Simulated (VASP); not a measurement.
# NdSbO4 (P4/mmm) in VASP: relaxation of cell and atoms with PBE

Aim: the relaxation of cell and atoms of NdSbO4 with PBE.

Everything below comes from runs of VASP 6.6.1. Logs are shortened: lines on timing, memory, paths and dates and some standing lists are left out, and cuts for length are marked.

**1. The cell of the first run**

The structure is tetragonal, space group P4/mmm (No. 123). Conventional cell: a = 3.544 Å, b = 3.544 Å, c = 6.109 Å, α = 90.00°, β = 90.00°, γ = 90.00°. Within 4.0 Å of Nd (site symmetry 4/mmm) lie 16 O at 2.85 to 3.53 Å and 4 Nd at 3.54 Å and 8 Sb at 3.95 Å. Within 2.2 Å of Sb (site symmetry 4/mmm) lie 6 O at 1.69 to 1.77 Å. O (site symmetry mmm) has 2 Sb at 1.77 Å and 8 O at 2.45 to 2.51 Å within 2.6 Å. O (site symmetry 4mm) has 1 Sb at 1.69 Å within 2.2 Å.

The cell was generated, and may not be a known phase.

**2. Relaxation of cell and atoms, PBE**

Input file INCAR:

```
SYSTEM = NdSbO4
PREC     = Accurate       ! precision mode
ENCUT    = 600            ! plane-wave cutoff, eV
EDIFF    = 1E-7           ! SCF threshold, eV
ISMEAR   = 0              ! smearing method
SIGMA    = 0.15           ! smearing width, eV
LREAL    = .False.        ! projectors in reciprocal space
LASPH    = .True.         ! aspherical terms in the spheres
NELM     = 200            ! most SCF steps
ALGO     = Normal         ! electronic algorithm
ISIF     = 3              ! what is computed and relaxed
LWAVE    = .False.        ! write WAVECAR
LCHARG   = .False.        ! write CHGCAR
GGA      = PE             ! functional
IBRION   = 2              ! ionic algorithm
NSW      = 36             ! ionic steps
EDIFFG   = -0.08          ! ionic threshold
GGA_COMPAT= .False.      
NELMIN   = 4            
LMAXMIX  = 6              ! l up to which the mixer works
```

Input file KPOINTS:

```
regular mesh
0
Gamma
  3 3 2
  0 0 0
```

Input file POSCAR:

```
NdSbO4
1.0
    3.5441024200      0.0000000000      0.0000000000
    0.0000000000      3.5441024200      0.0000000000
    0.0000000000      0.0000000000      6.1087474300
Nd Sb O
1 1 4
Direct
    0.5000000000      0.5000000000      0.5000000000
    0.0000000000      0.0000000000      0.0000000000
    0.5000000000      0.0000000000      0.0000000000
    0.0000000000      0.5000000000      0.0000000000
    0.0000000000      0.0000000000      0.2770000100
    0.0000000000      0.0000000000      0.7229999900
```

Potentials or basis: VASP PAW PBE potentials, release 64 (Nd_3, Sb, O), 4f in core.

Launch:

```console
> cat potpaw_PBE.64/Nd_3/POTCAR potpaw_PBE.64/Sb/POTCAR potpaw_PBE.64/O/POTCAR > POTCAR
> mpirun -np 1 vasp_std > vasp.out
```

OUTCAR:

```text
SYSTEM = NdSbO4
   PREC = Accurate
   ENCUT = 600
   EDIFF = 1E-7
   ISMEAR = 0
   LREAL = .False.
   LASPH = .True.
   NELM = 200
   ISIF = 3
   GGA = PE
   IBRION = 2
   NSW = 36
   EDIFFG = -0.08
   NELMIN = 4

 ion  position               nearest neighbor table
   1  0.500  0.500  0.500-   5 2.85   6 2.85   5 2.85   6 2.85   5 2.85   6 2.85   5 2.85   6 2.85

   2  0.000  0.000  0.000-   5 1.69   6 1.69   3 1.77   4 1.77   4 1.77   3 1.77
   3  0.500  0.000  0.000-   2 1.77   2 1.77
   4  0.000  0.500  0.000-   2 1.77   2 1.77
   5  0.000  0.000  0.277-   2 1.69   1 2.85   1 2.85   1 2.85   1 2.85
   6  0.000  0.000  0.723-   2 1.69   1 2.85   1 2.85   1 2.85   1 2.85

  LATTYP: Found a simple tetragonal cell.
 ALAT       =     3.5441024200
 C/A-ratio  =     1.7236373857

  Lattice vectors:

 A1 = (   3.5441024200,   0.0000000000,   0.0000000000)
 A2 = (   0.0000000000,   3.5441024200,   0.0000000000)
 A3 = (   0.0000000000,   0.0000000000,   6.1087474300)

Analysis of symmetry for initial positions (statically):
=====================================================================
 Subroutine PRICEL returns:
 Original cell was already a primitive cell.

 Routine SETGRP: Setting up the symmetry group for a
 simple tetragonal supercell.

 Subroutine GETGRP returns: Found 16 space group operations
 (whereof 16 operations were pure point group operations)
 out of a pool of 16 trial point group operations.

The static configuration has the point symmetry D_4h.

Analysis of symmetry for dynamics (positions and initial velocities):
=====================================================================
 Subroutine PRICEL returns:
 Original cell was already a primitive cell.

 Routine SETGRP: Setting up the symmetry group for a
 simple tetragonal supercell.

 Subroutine GETGRP returns: Found 16 space group operations
 (whereof 16 operations were pure point group operations)
 out of a pool of 16 trial point group operations.

The dynamic configuration has the point symmetry D_4h.

 Subroutine INISYM returns: Found 16 space group operations
 (whereof 16 operations are pure point group operations),
 and found     1 'primitive' translations

----------------------------------------------------------------------------------------

                                     Primitive cell

  volume of cell :      76.7299

  direct lattice vectors                    reciprocal lattice vectors
     3.544102420  0.000000000  0.000000000     0.282158889  0.000000000  0.000000000
     0.000000000  3.544102420  0.000000000     0.000000000  0.282158889  0.000000000
     0.000000000  0.000000000  6.108747430     0.000000000  0.000000000  0.163699680

  length of vectors
     3.544102420  3.544102420  6.108747430     0.282158889  0.282158889  0.163699680

  position of ions in fractional coordinates (direct lattice)
     0.500000000  0.500000000  0.500000000
     0.000000000  0.000000000  0.000000000
     0.500000000  0.000000000  0.000000000
     0.000000000  0.500000000  0.000000000
     0.000000000  0.000000000  0.277000010
     0.000000000  0.000000000  0.722999990

  ion indices of the primitive-cell ions
   primitive index   ion index
                 1           1
                 2           2
                 3           3
                 4           4
                 5           5
                 6           6

----------------------------------------------------------------------------------------

 KPOINTS: regular mesh

Automatic generation of k-mesh.
 Grid dimensions read from file:
 generate k-points for:    3    3    2

 Generating k-lattice:

  Cartesian coordinates                     Fractional coordinates (reciprocal lattice)
     0.094052963  0.000000000  0.000000000     0.333333333  0.000000000  0.000000000
     0.000000000  0.094052963  0.000000000     0.000000000  0.333333333  0.000000000
     0.000000000  0.000000000  0.081849840     0.000000000  0.000000000  0.500000000

  Length of vectors
     0.094052963  0.094052963  0.081849840

  Shift w.r.t. Gamma in fractional coordinates (k-lattice)
     0.000000000  0.000000000  0.000000000

 Subroutine IBZKPT returns following result:
 ===========================================

 Found      6 irreducible k-points:

 Following reciprocal coordinates:
            Coordinates               Weight
  0.000000  0.000000  0.000000      1.000000
  0.333333  0.000000  0.000000      4.000000
  0.333333  0.333333  0.000000      4.000000
  0.000000  0.000000  0.500000      1.000000
  0.333333  0.000000  0.500000      4.000000
  0.333333  0.333333  0.500000      4.000000
   k-points           NKPTS =      6   k-points in BZ     NKDIM =      6   number of bands    NBANDS=     24
   number of dos      NEDOS =    301   number of ions     NIONS =      6
   total plane-waves  NPLWV =  39200
   dimension x,y,z NGX =    28 NGY =   28 NGZ =   50
   dimension x,y,z NGXF=    56 NGYF=   56 NGZF=  100
   ions per type =               1   1   4
   NGX,Y,Z   is equivalent  to a cutoff of  13.13, 13.13, 13.61 a.u.
   NGXF,Y,Z  is equivalent  to a cutoff of  26.27, 26.27, 27.21 a.u.
 SYSTEM =  NdSbO4
   PREC   = accura    normal or accurate (medium, high low for compatibility)
   ISTART =      0    job   : 0-new  1-cont  2-samecut
   ICHARG =      2    charge: 1-file 2-atom 10-const
   ISPIN  =      1    spin polarized calculation?
   LNONCOLLINEAR =      F non collinear calculations
   LSORBIT =      F    spin-orbit coupling
   LASPH  =      T    aspherical Exc in radial PAW
   ENCUT  =  600.0 eV  44.10 Ry    6.64 a.u.   7.08  7.08 12.20*2*pi/ulx,y,z
   NELM   =    200;   NELMIN=  4; NELMDL= -5     # of ELM steps
   EDIFF  = 0.1E-06   stopping-criterion for ELM
   LREAL  =      F    real-space projection
   EDIFFG = -.8E-01   stopping-criterion for IOM
   NSW    =     36    number of steps for IOM
   IBRION =      2    ionic relax: 0-MD 1-quasi-New 2-CG
   NFREE  =      1    steps in history (QN), initial steepest desc. (CG)
   ISIF   =      3    stress and relaxation
   ISYM   =      2    0-nonsym 1-usesym 2-fastsym
   POTIM  = 0.5000    time-step for ionic-motion
   TEBEG  =    0.0;   TEEND  =   0.0 temperature during run
   PSTRESS=    0.0 pullay stress
   NELECT =      40.0000    total number of electrons
   NUPDOWN=      -1.0000    fix difference up-down
   EMIN   =  10.00;   EMAX   =-10.00  energy-range for DOS
   EFERMI =   0.00;   METHOD = LEGACY
   ISMEAR =     0;   SIGMA  =   0.15  broadening in eV -4-tet -1-fermi 0-gaus
   EFERMI_NEDOS =   21; number of points for ismear=-14 and -15
   IALGO  =     38    algorithm
   IMIX   =      4    mixing-type and parameters
     AMIX     =   0.40;   BMIX     =  1.00
     AMIX_MAG =   1.60;   BMIX_MAG =  1.00
  volume/ion in A,a.u.               =      12.79        86.30
  Fermi-wavevector in a.u.,A,eV,Ry     =   1.317569  2.489844 23.619540  1.735987
  Thomas-Fermi vector in A             =   2.447600
   LORBIT       =      0    0 simple, 1 ext, 2 COOP (PROOUT), +10 PAW based schemes
   GGA     = PE    functional components
   LHFCALC =     F    Hartree Fock is set to
   AEXX    =    0.0000 exact exchange contribution
   IVDW    =     0    specifies the selected vdW correction
   LEPSILON=     F    determine dielectric tensor
   LRPA    =     F    only Hartree local field effects (RPA)
 conjugate gradient relaxation of ions
 non-spin polarized calculation
 Gauss-broadening in eV      SIGMA  =   0.15
  energy-cutoff  :      600.00
  volume of cell :       76.73
 maximum number of plane-waves:      2588
   NGX = 15   NGY = 15   NGZ = 25

--------------------------------------- Ionic step        1  -------------------------------------------

 number of electron      40.0000013 magnetization

 Free energy of the ion-electron system (eV)
  ---------------------------------------------------
  ext. energy  EPLUGINS =         0.00000000
  ---------------------------------------------------
  free energy    TOTEN  =       -32.76605071 eV

  energy without entropy =      -32.73746271  energy(sigma->0) =      -32.75175671

------------------------ aborting loop because EDIFF is reached ----------------------------------------

  FORCE on cell =-STRESS in cart. coord.  units (eV):
  Direction    XX          YY          ZZ          XY          YZ          ZX
  --------------------------------------------------------------------------------------
  -------------------------------------------------------------------------------------
  Total       25.2701559     25.2701559     43.9684080      0.0000000      0.0000000      0.0000000
  in kB      527.6595547    527.6595547    918.0928945      0.0000000      0.0000000      0.0000000
  external PRESSURE =     657.8040013 kB  Pullay stress =       0.0000000 kB
[... 101 lines left out ...]
  FREE ENERGIE OF THE ION-ELECTRON SYSTEM (eV)
  ---------------------------------------------------
  free  energy   TOTEN  =       -32.6537355904 eV

  energy  without entropy=      -32.6101448526  energy(sigma->0) =      -32.63194022

 E-fermi :   2.5729     XC(G=0):  -8.6149

 val. band max:        2.5609118324   @ k =   0.3333   0.0000   0.0000
 cond. band min:       2.6687701989   @ k =   0.3333   0.0000   0.0000
 fundamental gap:      0.1078583664
 Fermi energy:         2.5728514194

 k-point     1 :       0.0000    0.0000    0.0000
  band No.  band energies     occupation
      1     -37.9054      2.00000
      2     -18.9490      2.00000
      3     -18.6378      2.00000
      4     -18.6378      2.00000
      5     -16.3259      2.00000
      6     -16.0890      2.00000
[... 151 lines left out ...]
     23       4.1774      0.00000
     24       4.3930      0.00000

 E-fermi :   3.3409     XC(G=0):  -9.7008

 val. band max:        3.1929124201   @ k =   0.0000   0.0000   0.0000
 cond. band min:       3.3729887105   @ k =   0.0000   0.0000   0.0000
 fundamental gap:      0.1800762904
 Fermi energy:         3.3409116452

 k-point     1 :       0.0000    0.0000    0.0000
  band No.  band energies     occupation
      1     -35.7011      2.00000
      2     -16.7442      2.00000
      3     -16.3977      2.00000
      4     -16.3977      2.00000
      5     -16.0375      2.00000
      6     -13.4018      2.00000
[... 151 lines left out ...]
     23       6.9788      0.00000
     24       7.0276      0.00000

[... ionic steps 4 to 10 ...]

--------------------------------------- Ionic step       11  -------------------------------------------

 number of electron      39.9999972 magnetization

------------------------ aborting loop because EDIFF is reached ----------------------------------------
[... 75 lines left out ...]
--------------------------------------- Ionic step       13  -------------------------------------------

 number of electron      39.9999974 magnetization

 Free energy of the ion-electron system (eV)
  ---------------------------------------------------
  ext. energy  EPLUGINS =         0.00000000
  ---------------------------------------------------
  free energy    TOTEN  =       -38.33893308 eV

  energy without entropy =      -38.33442432  energy(sigma->0) =      -38.33667870

 E-fermi :   4.1957     XC(G=0): -10.1936

 val. band max:        3.9572531705   @ k =   0.3333   0.3333   0.5000
 cond. band min:       4.3412577180   @ k =   0.0000   0.0000   0.0000
 fundamental gap:      0.3840045475
 Fermi energy:         4.1957445707

 k-point     1 :       0.0000    0.0000    0.0000
  band No.  band energies     occupation
      1     -34.9417      2.00000
      2     -15.9692      2.00000
      3     -15.6426      2.00000
      4     -15.6426      2.00000
      5     -15.4301      2.00000
      6     -12.5552      2.00000
[... 184 lines left out ...]
  FREE ENERGIE OF THE ION-ELECTRON SYSTEM (eV)
  ---------------------------------------------------
  free  energy   TOTEN  =       -38.3389330807 eV

  energy  without entropy=      -38.3344243153  energy(sigma->0) =      -38.33667870

 reached required accuracy - stopping structural energy minimisation
```

Run time: 5.2 min. Hardware: 1 thread of Intel Xeon 8259CL, shared host; peak memory 0.21 GiB.

Results:

| Quantity | Value |
| --- | --- |
| Free energy | -38.3389 eV |
| Relaxed volume | 14.97 Å³/atom |
| Relaxed cell | a = 3.772 Å, b = 3.772 Å, c = 6.313 Å, α = 90.00°, β = 90.00°, γ = 90.00° |
| Space group after relaxing (to 0.1 Å) | P4/mmm (No. 123) |
| Energy gained by relaxing | 928.8 meV/atom |
| Ionic steps | 13 |
| Pressure after relaxing | 0.1 GPa |
| Largest force after relaxing | 0.024 eV/Å |
| Band gap on the k mesh | 0.38 eV (least direct gap 0.90 eV) |

Forces on the atoms (eV/Å):
```
Nd   0.000  0.000  0.000
Sb   0.000  0.000  0.000
O    0.000  0.000  0.000
O    0.000  0.000  0.000
O    0.000  0.000  0.024
O    0.000  0.000 -0.024
```

The path:
```tsv
step	energy change (eV)	largest force (eV/Å)	pressure (GPa)	volume (Å³)
1	0.0000	16.7550	65.78	76.73
2	1.3011	0.0305	-15.66	150.35
3	0.1123	0.1687	-15.33	136.07
4	-1.0395	1.7195	-14.82	125.54
5	-4.5475	2.4961	-7.87	99.21
6	-5.3703	0.4128	6.12	87.50
7	-5.3724	0.8641	3.56	88.76
8	-5.3756	0.6827	4.60	88.24
9	-5.5089	0.3094	-5.49	93.40
10	-5.5357	0.4364	-2.94	91.81
11	-5.5681	0.3784	0.59	89.64
12	-5.5714	0.1659	-0.29	90.13
13	-5.5729	0.0243	0.05	89.83
```

Final structure:
```cif
data_structure
_symmetry_space_group_name_H-M 'P 1'
_symmetry_Int_Tables_number 1
_cell_length_a 3.7720
_cell_length_b 3.7720
_cell_length_c 6.3135
_cell_angle_alpha 90.000
_cell_angle_beta 90.000
_cell_angle_gamma 90.000
_cell_volume 89.83
loop_
_atom_site_label
_atom_site_type_symbol
_atom_site_fract_x
_atom_site_fract_y
_atom_site_fract_z
_atom_site_occupancy
Nd1 Nd 0.50000 0.50000 0.50000 1
Sb1 Sb 0.00000 0.00000 0.00000 1
O1 O 0.50000 0.00000 0.00000 1
O2 O 0.00000 0.50000 0.00000 1
O3 O 0.00000 0.00000 0.31988 1
O4 O 0.00000 0.00000 0.68012 1
```

Levels at points of the mesh, in eV from the valence-band top:
```
           k point  band 16  band 17  band 18  band 19  band 20  band 21  band 22  band 23  band 24
(0.00, 0.00, 0.00)    -1.65    -1.27    -0.94    -0.94    -0.51     0.38     1.65     2.59     3.90
(0.00, 0.00, 0.50)    -1.48    -1.48    -1.39    -0.92    -0.92     0.59     2.70     3.98     3.99
```

Caveat: the k points lie up to 0.56 Å⁻¹ apart in the final cell; the volume moved by over 15 % at a fixed basis, so the end points are rough; spin-orbit coupling is left out, which moves the levels of the heavy elements; the 4f electrons are frozen in the core, so they carry no moment and show no levels.
